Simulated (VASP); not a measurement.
Method: PBE GGA with D4 dispersion, VASP's PBE PAW potentials (set 64) (plane waves; VASP).

The input files of a VASP run:

POSCAR:
```
PbO2
1.0
  5.0183328060   0.0000000000   0.0000000000
  0.0000000000   5.0183328060   0.0000000000
  0.0000000000   0.0000000000   3.4436216508
Pb O
2 4
direct
  1.0000000000   0.0000000000   0.0000000000
  0.5000000000   0.5000000000   0.5000000000
  0.3071975246   0.3071975246   0.0000000000
  0.8071975246   0.1928024754   0.5000000000
  0.1928024754   0.8071975246   0.5000000000
  0.6928024754   0.6928024754   0.0000000000
```

KPOINTS:
```
Automatic mesh
0
Gamma
4 4 6
0 0 0
```

### INCAR
```
# general
SYSTEM  = PbO2
PREC    = Accurate
ENCUT   = 520   # plane-wave cut-off (eV)
LREAL   = F   # projection in real space or not
LASPH   = T

# electronic loop
EDIFF   = 1E-6   # SCF stop (eV)
NELM    = 100
ALGO    = Normal
LMAXMIX = 4

# smearing
ISMEAR  = 0
SIGMA   = 0.05

# functional
GGA     = PE   # PBE
IVDW    = 13

# ions
IBRION  = 2
NSW     = 60
ISIF    = 3
EDIFFG  = -0.02

# output
LWAVE   = F
LCHARG  = F
```

POTCAR, in this order: Pb_d O (PBE.64 set). Program: vasp_std.

Output of the run:

**OUTCAR**
```
 ion  position               nearest neighbor table
   1  0.000  0.000  0.000-   3 2.18   6 2.18   5 2.20   4 2.20   4 2.20   5 2.20   2 3.94   2 3.94
                             2 3.94   2 3.94   2 3.94   2 3.94   2 3.94   2 3.94
   2  0.500  0.500  0.500-   4 2.18   5 2.18   3 2.20   6 2.20   3 2.20   6 2.20   1 3.94   1 3.94
                             1 3.94   1 3.94   1 3.94   1 3.94   1 3.94   1 3.94
   3  0.307  0.307  0.000-   1 2.18   2 2.20   2 2.20
   4  0.807  0.193  0.500-   2 2.18   1 2.20   1 2.20
   5  0.193  0.807  0.500-   2 2.18   1 2.20   1 2.20
   6  0.693  0.693  0.000-   1 2.18   2 2.20   2 2.20
  LATTYP: Found a simple tetragonal cell.
 ALAT       =     5.0183328060
 C/A-ratio  =     0.6862083054
 Subroutine PRICEL returns:
 Original cell was already a primitive cell.
 Subroutine GETGRP returns: Found 16 space group operations
The static configuration has the point symmetry D_2h.
 The point group associated with its full space group is D_4h.
The dynamic configuration has the point symmetry D_2h.
 Subroutine INISYM returns: Found 16 space group operations
 Subroutine IBZKPT returns following result:
 Found     24 irreducible k-points:

 Following reciprocal coordinates:
            Coordinates               Weight
  0.000000  0.000000  0.000000      1.000000
...
```

OSZICAR:
```
       N       E                     dE             d eps       ncg     rms          rms(c)
DAV:   1     0.686788680731E+03    0.68679E+03   -0.26372E+04  1488   0.201E+03
DAV:   2     0.547109734759E+02   -0.63208E+03   -0.61083E+03  1650   0.551E+02
DAV:   3    -0.339218490987E+02   -0.88633E+02   -0.86664E+02  1923   0.228E+02
DAV:   4    -0.373868144188E+02   -0.34650E+01   -0.34536E+01  1760   0.485E+01
DAV:   5    -0.375475700358E+02   -0.16076E+00   -0.16072E+00  1995   0.996E+00    0.140E+01
DAV:   6    -0.318695603421E+02    0.56780E+01   -0.26246E+01  2293   0.565E+01    0.462E+00
DAV:   7    -0.318828636527E+02   -0.13303E-01   -0.17619E+00  1753   0.108E+01    0.277E+00
DAV:   8    -0.318803474640E+02    0.25162E-02   -0.49656E-01  2343   0.675E+00    0.123E+00
DAV:   9    -0.318493727507E+02    0.30975E-01   -0.13040E-01  2470   0.442E+00    0.134E-01
DAV:  10    -0.318511386099E+02   -0.17659E-02   -0.11089E-02  1628   0.615E-01    0.108E-01
DAV:  11    -0.318511108281E+02    0.27782E-04   -0.30610E-04  2354   0.194E-01    0.455E-02
DAV:  12    -0.318510916891E+02    0.19139E-04   -0.82714E-05  2138   0.613E-02    0.114E-02
DAV:  13    -0.318510907767E+02    0.91242E-06   -0.70215E-06  1965   0.238E-02
   1 F= -.33374307E+02 E0= -.33374282E+02  d E =-.333743E+02
```

OUTCAR:
```
------------------------ aborting loop because EDIFF is reached ----------------------------------------
  Edisp (eV):   -1.52322
  FORCE on cell =-STRESS in cart. coord.  units (eV):
  Direction    XX          YY          ZZ          XY          YZ          ZX
  --------------------------------------------------------------------------------------
  Total       0.07873     0.07873     0.09996    -0.00000     0.00000     0.00000
  in kB       1.45455     1.45455     1.84677    -0.00000     0.00000     0.00000
  external pressure =        1.59 kB  Pullay stress =        0.00 kB
  volume of cell :       86.72
      direct lattice vectors                 reciprocal lattice vectors
     5.018332806  0.000000000  0.000000000     0.199269367  0.000000000  0.000000000
     0.000000000  5.018332806  0.000000000     0.000000000  0.199269367  0.000000000
     0.000000000  0.000000000  3.443621651     0.000000000  0.000000000  0.290391948
 POSITION                                       TOTAL-FORCE (eV/Angst)
 -----------------------------------------------------------------------------------
      0.00000      0.00000      0.00000         0.000000      0.000000     -0.000000
      2.50917      2.50917      1.72181         0.000000      0.000000     -0.000000
      1.54162      1.54162      0.00000         0.013652      0.013652      0.000000
      4.05079      0.96755      1.72181         0.013652     -0.013652     -0.000000
      0.96755      4.05079      1.72181        -0.013652      0.013652     -0.000000
      3.47671      3.47671      0.00000        -0.013652     -0.013652     -0.000000
 -----------------------------------------------------------------------------------
    total drift:                                0.000000     -0.000000      0.000000
  FREE ENERGIE OF THE ION-ELECTRON SYSTEM (eV)
  ---------------------------------------------------
  free  energy   TOTEN  =       -33.3743072432 eV

  energy  without entropy=      -33.3742570393  energy(sigma->0) =      -33.37428214

 reached required accuracy - stopping structural energy minimisation
```
(Selected blocks of OUTCAR.)

File OUTCAR:
```
 val. band max:        3.9111448411   @ k =   0.0000   0.0000   0.1667

 cond. band min:       4.0790358676   @ k =   0.0000   0.0000   0.0000


 Fermi energy:         3.9997965930

 k-point     1 :       0.0000    0.0000    0.0000
  band No.  band energies     occupation
      1     -14.1184      2.00000
      2     -14.0535      2.00000
      3     -12.4482      2.00000
      4     -12.4482      2.00000
      5     -11.5389      2.00000
      6     -11.3591      2.00000
      7     -11.3224      2.00000
      8     -11.3224      2.00000
      9     -11.1695      2.00000
     10     -11.0670      2.00000
     11     -11.0364      2.00000
     12     -11.0015      2.00000
     13     -11.0015      2.00000
     14      -8.9792      2.00000
     15      -4.0114      2.00000
     16       0.7154      2.00000
     17       0.8008      2.00000
     18       0.8008      2.00000
     19       1.9074      2.00000
     20       2.0053      2.00000
     21       2.2766      2.00000
     22       3.2621      2.00000
     23       3.3563      2.00000
     24       3.3563      2.00000
     25       3.4277      2.00000
     26       3.4277      2.00000
     27       4.0790      0.02501
     28       8.0344      0.00000
     29       9.7708      0.00000
     30       9.7708      0.00000
     31      13.6149      0.00000

 k-point     2 :       0.2500    0.0000    0.0000
  band No.  band energies     occupation
      1     -13.9674      2.00000
      2     -13.9515      2.00000
      3     -12.8878      2.00000
      4     -12.7469      2.00000
      5     -11.3154      2.00000
      6     -11.3150      2.00000
      7     -11.2822      2.00000
      8     -11.1972      2.00000
      9     -11.1457      2.00000
     10     -11.0528      2.00000
     11     -11.0105      2.00000
     12     -11.0101      2.00000
     13     -10.8054      2.00000
     14      -9.2211      2.00000
     15      -3.6169      2.00000
     16      -0.6937      2.00000
     17       0.9268      2.00000
...
```

Unless said otherwise, spin-orbit coupling is left out, though it shifts the bands of the heavy elements here.

The compound is PbO2 in the rutile structure. It was relaxed first. The start is the result of an earlier pass. The band edges are read only at the points of the coarse 4 4 6 mesh, so the gap between them is an upper bound: between these points it can be narrower or closed, and this run doesn't show that PbO2 has a gap at this level.
